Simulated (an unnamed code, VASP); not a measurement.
# WS2 in two plane-wave programs, part 2 of 2

One calculation is typed for both programs; each brings its own data sets. How far apart do they land? The cell is taken from a series of runs on this material, whose earlier steps may have relaxed, scaled, displaced or heated it; both programs get it as it stands.

VASP 6.6.1 and the unnamed code.

So far: Starting point; VASP: single point, r2SCAN; the unnamed code: single point, r2SCAN; Comparison; Further runs.

### 6. VASP: single point, PBE, spin-orbit coupling

Level of this step: PBE, spin-orbit coupling, no spin polarisation; plane waves and PAW (W, S) (VASP).

With cell and atoms fixed, the geometry can't cause a difference; cores, projectors, grids and the points listed under the comparison can.

The input, INCAR:

```
SYSTEM = WS2
PREC = Accurate
ENCUT = 520
EDIFF = 1E-06
NELM = 200
ISMEAR = 0
SIGMA = 0.01
LREAL = .FALSE.
ALGO = Normal
GGA = PE
LNONCOLLINEAR = .TRUE.
MAGMOM = 0 0 0 0 0 0 0 0 0
NBANDS = 30
GGA_COMPAT = .FALSE.
LASPH = .TRUE.
LSORBIT = .TRUE.
LMAXMIX = 4
LORBIT = 11
LWAVE = .FALSE.
LCHARG = .FALSE.
ISIF = 2
LDIPOL = .TRUE.
IDIPOL = 3
DIPOL = 0.5 0.5 0.5
LVHAR = .TRUE.
EFERMI = MIDGAP
NELMDL = -8
KPAR = 2
```

The input, POSCAR:

```
WS2
1.0
    3.1876840329      0.0000000000      0.0000000000
   -1.5938420165      2.7606153518      0.0000000000
    0.0000000000      0.0000000000     29.5000000000
W S
1 2
Direct
    0.3333333333      0.6666666667      0.5000000000
    0.6666666666      0.3333333334      0.5532708694
    0.6666666666      0.3333333334      0.4467291306
```

The input, KPOINTS:

```
Automatic mesh
0
Gamma
9 9 1
0 0 0
```

Potentials, in the order of the species: W and S (PBE family, release 64).

Run with:

```
> mpirun -np 2 vasp_ncl
```

Numbers of over 12 decimals in the logs are rounded to 6 here.

The program printed:

```text
[banner, memory and clock lines left out]
running    2 mpi-ranks, on    1 nodes
[...]
LDA part: xc-table for (Slater+PW92), standard interpolation
 POSCAR, INCAR and KPOINTS ok, starting setup
[...]
entering main loop
       N       E                     dE             d eps       ncg     rms          rms(c)
DAV:   1     0.145576297966E+03    0.14558E+03   -0.56460E+03  1140   0.853E+02
DAV:   2    -0.169289544752E+01   -0.14727E+03   -0.13543E+03  1840   0.173E+02
DAV:   3    -0.247113571318E+02   -0.23018E+02   -0.22847E+02  1592   0.793E+01
DAV:   4    -0.253311007362E+02   -0.61974E+00   -0.61614E+00  1572   0.162E+01
[...]
DAV:  26    -0.238830233769E+02   -0.21758E-05   -0.50470E-08  1022   0.675E-04    0.371E-04
DAV:  27    -0.238830246263E+02   -0.12495E-05   -0.14740E-08   916   0.427E-04    0.194E-04
DAV:  28    -0.238830253374E+02   -0.71112E-06   -0.99385E-09   872   0.307E-04
   1 F= -.23883025E+02 E0= -.23883025E+02  d E =0.000000E+00  mag=    -0.0000    -0.0000    -0.0000
```

Hardware: 2 MPI ranks of Intel Xeon 6975P-C (Granite Rapids), shared host.

OUTCAR, selected parts (step 6):

```text
  Total       -0.2825816     -0.2825816     -0.2549697      0.0000000      0.0000000      0.0000000
  in kB       -1.7440195     -1.7440195     -1.5736057      0.0000000      0.0000000      0.0000000
  external PRESSURE =      -1.6872149 kB  Pullay stress =       0.0000000 kB

 POSITION                                       TOTAL-FORCE (eV/Angst)
 -----------------------------------------------------------------------------------
     -0.00000      1.84041     14.75000        -0.000000      0.000000      0.000000
      1.59384      0.92021     16.32149         0.000000     -0.000000     -0.072225
      1.59384      0.92021     13.17851        -0.000000     -0.000000      0.072225
 -----------------------------------------------------------------------------------
    total drift:                                0.000000     -0.000000      0.000000

  FREE ENERGIE OF THE ION-ELECTRON SYSTEM (eV)
  ---------------------------------------------------
  free  energy   TOTEN  =       -23.8830253374 eV

  energy  without entropy=      -23.8830253374  energy(sigma->0) =      -23.88302534

 magnetization (x)
# of ion       s       p       d       tot
------------------------------------------
    1        0.000  -0.000   0.000  -0.000
    2        0.000  -0.000   0.000  -0.000
    3       -0.000   0.000   0.000   0.000
--------------------------------------------------
tot          0.000  -0.000   0.000   0.000

 magnetization (y)
# of ion       s       p       d       tot
------------------------------------------
    1        0.000   0.000   0.000   0.000
    2        0.000   0.000   0.000   0.000
    3        0.000   0.000   0.000   0.000
--------------------------------------------------
tot          0.000   0.000   0.000   0.000

 magnetization (z)
# of ion       s       p       d       tot
------------------------------------------
    1       -0.000   0.000  -0.000  -0.000
    2        0.000   0.000   0.000   0.000
    3       -0.000   0.000   0.000  -0.000
--------------------------------------------------
tot         -0.000   0.000  -0.000   0.000

[... 3 further parts left out ...]
[key lines of the parts left out:]
E-fermi :  -2.3589
```

### 7. The unnamed code: single point, PBE, spin-orbit coupling

The same cell, functional and mesh now go to the unnamed code, which takes its cutoff from its data sets.

The cell is taken from a series of runs on this material, whose earlier steps may have relaxed, scaled, displaced or heated it; both programs get it as it stands.

The input, input.yaml:

```yaml
crystal:
  lattice:
    - [3.1876840329, 0.0, 0.0]
    - [-1.5938420165, 2.7606153518, 0.0]
    - [0.0, 0.0, 29.5]
  atoms:
    - { symbol: W, position: [0.3333333333, 0.6666666667, 0.5] }
    - { symbol: S, position: [0.6666666667, 0.3333333333, 0.5532708694] }
    - { symbol: S, position: [0.6666666667, 0.3333333333, 0.4467291306] }
  periodic: [true, true, false]
kpoints:
  mp_grid: { grid: [9, 9, 1] }
  band_path:
    path:
      - [0, 0, 0]
      - [0.5, 0, 0]
      - [0.3333333333333, 0.3333333333333, 0]
      - [0, 0, 0]
    npoints: 10
hamiltonian:
  xc: pbe
scf:
  occupations: { method: fixed }
  n_extra_bands: 10
magnetization:
  noncollinear: true
  spin_orbit: true
output:
  eigenvalues: true
  forces: true
  stress: true
```

Run with:

```
> dft run input.yaml --threads 3 --pin off --max-ram 64512MiB --backend cuda --devices 1 --max-vram 24GiB --events-out ev --progress --plain --runs-dir out
```

The program printed:

```text
[...]
GPUs: using 1 of 1 available (devices: 1).
[...]
non-collinear run that drives no moment, with spin-orbit: no starting moment large enough to seed its density (crystal.atoms[].spin), no starting occupations that ask for one, no magnetisation constraint and no magnetic field, so the semilocal B_xc is pinned to zero
[...]
k-point 1: bands = [... 22 lower, -7.0871, -7.0871, -5.8505, -5.8505, -3.2084, -3.2084, -2.9277, -2.9277, ... 6 higher]
  k-point 2: bands = [... 22 lower, -7.2676, -7.2676, -6.3754, -6.3754, -3.5068, -3.5068, -3.0947, -3.0947, ... 6 higher]
  k-point 11: bands = [... 22 lower, -8.1193, -8.0492, -5.9245, -5.4947, -3.9440, -3.9144, -2.4026, -2.3886, ... 6 higher]
[key lines of the parts left out:]
SCF converged after 8 iterations
Magnetization: |M| = 0.0000 μB,  M = (+0.0000, +0.0000, +0.0000) μB
Free energy (F): -12216.042334 eV
Fermi energy:    -5.494709 eV
P = ½ c Tr σ = -0.0727 N/m
```

It took 5 s on 1 × NVIDIA H100 80GB HBM3 (shared by up to 3 runs) with 3 threads of AMD EPYC 7R13 (Zen 3), shared host.

### 8. Comparison

What differs besides the data sets and the points named for the pairs above, as far as they apply: spin-orbit coupling enters by fully relativistic files in the unnamed code and inside the spheres in VASP; the data sets hold 26 valence electrons in the unnamed code (on its fully relativistic PAW (standard-fr) files) and 18 in VASP; the cutoff is 420 eV in the unnamed code and 520 eV in VASP. Total energies have different zeros and are not compared.

Compared:

```csv
quantity,unnamed code,VASP,difference
gap on the k mesh (eV),1.551,1.540,+0.011
```

Forces (eV/Å; atoms numbered as in POSCAR):

```csv
atom,"unnamed code x, y, z","VASP x, y, z"
W1,"0.000, 0.000, 0.000","0.000, 0.000, 0.000"
S2,"0.000, 0.000, -0.010","0.000, 0.000, -0.072"
S3,"0.000, 0.000, 0.010","0.000, 0.000, 0.072"
```

The forces differ by 29 meV/Å r.m.s., where the r.m.s. force is 0.005 eV/Å in the unnamed code and 0.034 eV/Å in VASP: the atoms lie near their places of rest in the unnamed code, so a percentage would say little (all taken over all components). A gap on the mesh is an upper bound, since the band edges may lie between its points. Where the cell holds vacuum, a pressure given here is an average over it and none of the material.

### 9. Outcome

| Item | Value |
| --- | --- |
| r.m.s. force difference (single point, r2SCAN) | 30 meV/Å |
| r.m.s. force difference (single point, PBE, spin-orbit coupling) | 29 meV/Å |

The r.m.s. force difference is 30 meV/Å (single point, r2SCAN), beyond the 12 meV/Å picked in this series as the mark of a large difference. The data sets hold unlike numbers of valence electrons (26 in the unnamed code and 18 in VASP), so part of the differences may come from the potentials. Single point, r2SCAN, VASP with the data sets W_sv and S and a cutoff of 440 eV: r.m.s. force difference goes from 30 to 9.7 meV/Å; the difference in gap on the k mesh goes from -2.5e-4 to -0.0043 eV. What causes the difference of the single point, PBE, spin-orbit coupling pair stays open here. How closely two codes agree says nothing of how well the functional describes the real material.

[Lines on the potential files, build, host, timing and source positions are cut from VASP's logs without a mark.]

[Logs are printed without paths, hosts, clocks, repeated set-up lines and the standing remarks that a program may print on its own settings, such as how far it seeks lower states.]

[Hosts, paths, dates, database ids (printed as entryN), source tags and the programs' standing remarks are cut or masked in the printed files.]

[VASP runs that did not converge can be left out without a line of their own.]
